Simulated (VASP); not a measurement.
All values below come from LDA (Ceperley-Alder, Perdew-Zunger), VASP's LDA PAW potentials (set 64) (plane waves; VASP).

A VASP calculation is set up with these files.

POSCAR:
```
BAs
1
    3.4226046517     0.0000000000     0.0000000000
    0.0000000000     3.3554947566     0.0000000000
    0.0000000000     0.0000000000     4.7140786813
B As
2 2
Direct
  0.0000000000   0.0000000000   0.0009163689
  0.5000000000   0.5000000000   0.5009163689
  0.5000000000   0.0000000000   0.2490836311
  0.0000000000   0.5000000000   0.7490836311
```

KPOINTS_OPT:
```
k-points along high-symmetry lines
15
Line-mode
Reciprocal
  0.000000   0.000000   0.000000 ! GAMMA
  0.500000   0.500000   0.000000 ! S

  0.000000   0.000000   0.000000 ! GAMMA
  0.000000   0.000000   0.500000 ! Z

  0.000000   0.000000   0.000000 ! GAMMA
  0.500000   0.000000   0.000000 ! X

  0.000000   0.000000   0.000000 ! GAMMA
  0.000000   0.500000   0.000000 ! Y

  0.000000   0.000000   0.000000 ! GAMMA
  0.500000   0.000000   0.500000 ! U

  0.000000   0.000000   0.000000 ! GAMMA
  0.000000   0.500000   0.500000 ! T

  0.500000   0.500000   0.000000 ! S
  0.500000   0.500000   0.500000 ! R

  0.000000   0.000000   0.500000 ! Z
  0.500000   0.500000   0.500000 ! R
```

KPOINTS:
```
Automatic mesh
0
Gamma
 7 7 5
```

### INCAR
```
SYSTEM = BAs
PREC = Accurate
ENCUT = 520
EDIFF = 1E-6
NELM = 100
ALGO = Normal
LREAL = .FALSE.
LASPH = .TRUE.
ISMEAR = 0
SIGMA = 0.05
LMAXMIX = 4
LWAVE = .TRUE.
LCHARG = .FALSE.
LORBIT = 11
ISIF = 2
```

POTCAR, in this order: B As (LDA.64 set). Program: vasp_std.

The run wrote:

OUTCAR:
```
 ion  position               nearest neighbor table
   1  0.000  0.000  0.001-   4 2.06   4 2.06   3 2.07   3 2.07
   2  0.500  0.500  0.501-   3 2.06   3 2.06   4 2.07   4 2.07
   3  0.500  0.000  0.249-   2 2.06   2 2.06   1 2.07   1 2.07
   4  0.000  0.500  0.749-   1 2.06   1 2.06   2 2.07   2 2.07
  LATTYP: Found a simple orthorhombic cell.
 ALAT       =     3.3554947566
 B/A-ratio  =     1.0200000000
 C/A-ratio  =     1.4048833401
 Subroutine PRICEL returns following result:
  LATTYP: Found a body centered orthorhombic cell.
 ALAT       =     3.3554947566
 B/A-ratio  =     1.0200000000
 C/A-ratio  =     1.4048833401
 Subroutine GETGRP returns: Found  4 space group operations
The static configuration has the point symmetry C_2v.
The dynamic configuration has the point symmetry C_2v.
 Subroutine INISYM returns: Found  4 space group operations
 Subroutine IBZKPT returns following result:
 Found     48 irreducible k-points:

 Following reciprocal coordinates:
            Coordinates               Weight
  0.000000  0.000000  0.000000      1.000000
  0.142857  0.000000  0.000000      2.000000
  0.285714  0.000000  0.000000      2.000000
  0.428571  0.000000  0.000000      2.000000
  0.000000  0.142857  0.000000      2.000000
  0.142857  0.142857  0.000000      4.000000
  0.285714  0.142857  0.000000      4.000000
  0.428571  0.142857  0.000000      4.000000
  0.000000  0.285714  0.000000      2.000000
  0.142857  0.285714  0.000000      4.000000
  0.285714  0.285714  0.000000      4.000000
  0.428571  0.285714  0.000000      4.000000
  0.000000  0.428571  0.000000      2.000000
  0.142857  0.428571  0.000000      4.000000
  0.285714  0.428571  0.000000      4.000000
  0.428571  0.428571  0.000000      4.000000
  0.000000  0.000000  0.200000      2.000000
...
```

### OSZICAR
```
       N       E                     dE             d eps       ncg     rms          rms(c)
DAV:   1     0.451693180020E+02    0.45169E+02   -0.70567E+03  1152   0.118E+03
DAV:   2    -0.239071890978E+02   -0.69077E+02   -0.63553E+02  1640   0.174E+02
DAV:   3    -0.272564734343E+02   -0.33493E+01   -0.33143E+01  1480   0.407E+01
DAV:   4    -0.273020168414E+02   -0.45543E-01   -0.45384E-01  1456   0.454E+00
DAV:   5    -0.273031036836E+02   -0.10868E-02   -0.10862E-02  1456   0.550E-01    0.717E+00
DAV:   6    -0.260149123030E+02    0.12882E+01   -0.25767E+00  1368   0.964E+00    0.345E+00
DAV:   7    -0.258548635252E+02    0.16005E+00   -0.39190E-01  1624   0.389E+00    0.121E+00
DAV:   8    -0.258280849576E+02    0.26779E-01   -0.40700E-02  1444   0.139E+00    0.182E-01
DAV:   9    -0.258279411075E+02    0.14385E-03   -0.17810E-03  1432   0.324E-01    0.688E-02
DAV:  10    -0.258279572957E+02   -0.16188E-04   -0.38435E-04  1460   0.112E-01    0.303E-02
DAV:  11    -0.258279488421E+02    0.84536E-05   -0.47627E-05  1476   0.499E-02    0.147E-02
DAV:  12    -0.258279486623E+02    0.17987E-06   -0.26777E-06  1292   0.116E-02
   1 F= -.25827949E+02 E0= -.25827949E+02  d E =-.414045E-12
       N       E                     dE             ncg
       N       E                     dE             ncg
       N       E                     dE             ncg
```

### OUTCAR
```
------------------------ aborting loop because EDIFF is reached ----------------------------------------
  FORCE on cell =-STRESS in cart. coord.  units (eV):
  Direction    XX          YY          ZZ          XY          YZ          ZX
  --------------------------------------------------------------------------------------
  Total       -2.0647291     -0.0940372     -0.0014165      0.0000000      0.0000000      0.0000000
  in kB      -61.1031409     -2.7829166     -0.0419192      0.0000000      0.0000000      0.0000000
  external PRESSURE =     -21.3093256 kB  Pullay stress =       0.0000000 kB
  volume of cell :       54.14
      direct lattice vectors                 reciprocal lattice vectors
     3.422604652  0.000000000  0.000000000     0.292175142  0.000000000  0.000000000
     0.000000000  3.355494757  0.000000000     0.000000000  0.298018645  0.000000000
     0.000000000  0.000000000  4.714078681     0.000000000  0.000000000  0.212130528
  FREE ENERGIE OF THE ION-ELECTRON SYSTEM (eV)
  ---------------------------------------------------
  free  energy   TOTEN  =       -25.8279486623 eV

  energy  without entropy=      -25.8279486623  energy(sigma->0) =      -25.82794866

 total charge

# of ion       s       p       d       tot
------------------------------------------
    1        0.651   1.188   0.000   1.839
    2        0.651   1.188   0.000   1.839
    3        1.179   1.680   0.088   2.946
    4        1.179   1.680   0.088   2.946
--------------------------------------------------
tot          3.660   5.735   0.175   9.571
```
(Selected blocks of OUTCAR.)

File OUTCAR:
```
 val. band max:        6.3333445755   @ k =   0.0000   0.0000   0.0000

 cond. band min:       7.1742912604   @ k =   0.0000   0.0000   0.2000


 Fermi energy:         6.5538181909

 k-point     1 :       0.0000    0.0000    0.0000
  band No.  band energies     occupation
      1      -9.2044      2.00000
      2      -4.9461      2.00000
      3      -2.1381      2.00000
      4       1.8781      2.00000
      5       2.1787      2.00000
      6       6.1092      2.00000
      7       6.2575      2.00000
      8       6.3333      2.00000
      9       7.2609      0.00000
     10       7.6874      0.00000
     11       9.3801      0.00000
     12       9.3861      0.00000

 k-point     2 :       0.1429    0.0000    0.0000
  band No.  band energies     occupation
      1      -8.9883      2.00000
      2      -4.9402      2.00000
      3      -2.0036      2.00000
      4       0.9455      2.00000
      5       2.3710      2.00000
      6       4.6364      2.00000
      7       5.3092      2.00000
      8       6.0946      2.00000
      9       7.8793      0.00000
     10       8.9050      0.00000
     11       9.8243      0.00000
     12       9.9125      0.00000

 k-point     3 :       0.2857    0.0000    0.0000
  band No.  band energies     occupation
      1      -8.3531      2.00000
      2      -5.2106      2.00000
      3      -1.6655      2.00000
      4       0.1059      2.00000
      5       2.4084      2.00000
      6       2.9251      2.00000
      7       3.5223      2.00000
      8       5.5725      2.00000
      9       8.4455      0.00000
     10      10.2430      0.00000
     11      10.5993      0.00000
     12      11.4224      0.00000

 k-point     4 :       0.4286    0.0000    0.0000
  band No.  band energies     occupation
      1      -7.3531      2.00000
      2      -6.1549      2.00000
      3      -0.9353      2.00000
      4       0.4681      2.00000
      5       0.5844      2.00000
      6       1.8505      2.00000
...
```

The compound is BAs in the zinc blende structure. This cell is a bulk cell without surfaces, strained as a film would be: +2 % along a and +0 % along b. It holds two primitive cells, so its bands are folded: the lowest empty levels at Γ come from the X point of the zinc blende zone, and their distance to the valence band's top is not a direct gap of the primitive cell.
